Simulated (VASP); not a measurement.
These are PBEsol GGA, VASP's PBE PAW potentials (set 64) (plane waves; VASP 6.6.1) values and carry that method's errors.

The input files of a VASP run:

File KPOINTS:
```
k-points along high-symmetry lines
15
Line-mode
Reciprocal
  0.000000   0.000000   0.000000 ! GAMMA
  0.000000   0.500000   0.000000 ! X

  0.000000   0.500000   0.000000 ! X
  0.500000   0.500000   0.000000 ! M

  0.500000   0.500000   0.000000 ! M
  0.000000   0.000000   0.000000 ! GAMMA

  0.000000   0.000000   0.000000 ! GAMMA
  0.500000   0.500000   0.500000 ! R

  0.500000   0.500000   0.500000 ! R
  0.000000   0.500000   0.000000 ! X

  0.500000   0.500000   0.500000 ! R
  0.500000   0.500000   0.000000 ! M
```

### POSCAR
```
P
1
    2.4228262108    -0.0000000000    -0.0000000000
   -0.0000000000     2.4228262108    -0.0000000000
    0.0000000000     0.0000000000     2.4228262108
P
1
Direct
  0.0000000000   0.0000000000   0.0000000000
```

**INCAR**
```
NELM = 100   ! most electronic steps
SIGMA = 0.05
LASPH = .True.
GGA = PS
PREC = Accurate
LORBIT = 11
ALGO = Normal
ISMEAR = 0
ENCUT = 400   ! plane-wave cut-off (eV)
LWAVE = .False.
LCHARG = .False.
SYSTEM = P
EDIFF = 1E-7
LREAL = .False.
ICHARG = 11   ! fixed density
```

POTCAR, in this order: P (PBE.64 set). Program: vasp_std. Read from the step before: CHGCAR.

Output

File OUTCAR:
```
 ion  position               nearest neighbor table
   1  0.000  0.000  0.000-
  LATTYP: Found a simple cubic cell.
 ALAT       =     2.4228262108
 Subroutine PRICEL returns:
 Original cell was already a primitive cell.
 Subroutine GETGRP returns: Found 48 space group operations
The static configuration has the point symmetry O_h .
The dynamic configuration has the point symmetry O_h .
 Subroutine INISYM returns: Found 48 space group operations
   k-points           NKPTS =     90   k-points in BZ     NKDIM =     90   number of bands    NBANDS=      6
   number of dos      NEDOS =    301   number of ions     NIONS =      1
   total plane-waves  NPLWV =   4096
   dimension x,y,z NGX =    16 NGY =   16 NGZ =   16
   dimension x,y,z NGXF=    32 NGYF=   32 NGZF=   32
   ions per type =               1
   PREC   = accura    normal or accurate (medium, high low for compatibility)
   ISTART =      0    job   : 0-new  1-cont  2-samecut
   ICHARG =     11    charge: 1-file 2-atom 10-const
   ISPIN  =      1    spin polarized calculation?
   LNONCOLLINEAR =      F non collinear calculations
   LSORBIT =      F    spin-orbit coupling
   INIWAV =      1    electr: 0-lowe 1-rand  2-diag
   ENCUT  =  400.0 eV  29.40 Ry    5.42 a.u.   3.95  3.95  3.95*2*pi/ulx,y,z
   NELM   =    100;   NELMIN=  2; NELMDL= -5     # of ELM steps
...
```

File OSZICAR:
```
       N       E                     dE             d eps       ncg     rms          rms(c)
DAV:   1     0.298253899364E+01    0.29825E+01   -0.18149E+03  1134   0.480E+02
DAV:   2    -0.407553010415E+01   -0.70581E+01   -0.65092E+01  1602   0.597E+01
DAV:   3    -0.418991662852E+01   -0.11439E+00   -0.11438E+00  1188   0.849E+00
DAV:   4    -0.419076108408E+01   -0.84446E-03   -0.84445E-03  1644   0.497E-01
DAV:   5    -0.419076201956E+01   -0.93548E-06   -0.93613E-06  1308   0.144E-02
DAV:   6    -0.419076202944E+01   -0.98800E-08   -0.10312E-07  1608   0.839E-04
   1 F= -.41907620E+01 E0= -.41903780E+01  d E =-.767966E-03
```

OUTCAR:
```
 val. band max:       10.4647104620   @ k =   0.0000   0.1429   0.0000

 cond. band min:      10.4806729545   @ k =   0.2500   0.5000   0.2500



 k-point     1 :       0.0000    0.0000    0.0000
  band No.  band energies     occupation
      1      -6.8227      2.00000
      2      15.0690      0.00000
      3      15.0690      0.00000
      4      15.0690      0.00000
      5      16.7375      0.00000
      6      16.7375      0.00000

 k-point     2 :       0.0000    0.0357    0.0000
  band No.  band energies     occupation
      1      -6.7929      2.00000
      2      14.3149      0.00000
      3      15.0926      0.00000
      4      15.0926      0.00000
      5      16.7614      0.00000
      6      17.4559      0.00000

 k-point     3 :       0.0000    0.0714    0.0000
  band No.  band energies     occupation
      1      -6.7038      2.00000
      2      13.0693      0.00000
      3      15.1632      0.00000
      4      15.1632      0.00000
      5      16.8329      0.00000
      6      18.5829      0.00000

 k-point     4 :       0.0000    0.1071    0.0000
  band No.  band energies     occupation
      1      -6.5555      2.00000
      2      11.7647      0.00000
      3      15.2801      0.00000
      4      15.2801      0.00000
      5      16.9506      0.00000
      6      19.6599      0.00000

 k-point     5 :       0.0000    0.1429    0.0000
  band No.  band energies     occupation
      1      -6.3487      2.00000
      2      10.4647      1.30022
      3      15.4420      0.00000
      4      15.4420      0.00000
      5      17.1126      0.00000
      6      20.6033      0.00000

 k-point     6 :       0.0000    0.1786    0.0000
  band No.  band energies     occupation
      1      -6.0843      2.00000
      2       9.1903      2.00000
      3      15.6471      0.00000
      4      15.6471      0.00000
      5      17.3156      0.00000
      6      21.4038      0.00000

...
```

The density is held fixed in this step, so its total energy and stress have no physical meaning. The crystal is a metal: the printed "val. band max" and "cond. band min" don't mark a real gap. They and the occupations come from filling the bands on the k-points of the path alone, not on a uniform mesh.

The structure was generated: P was put into the simple-cubic type (Pm-3m), which need not be its known phase. It was relaxed first, which changed the volume by -13 %.
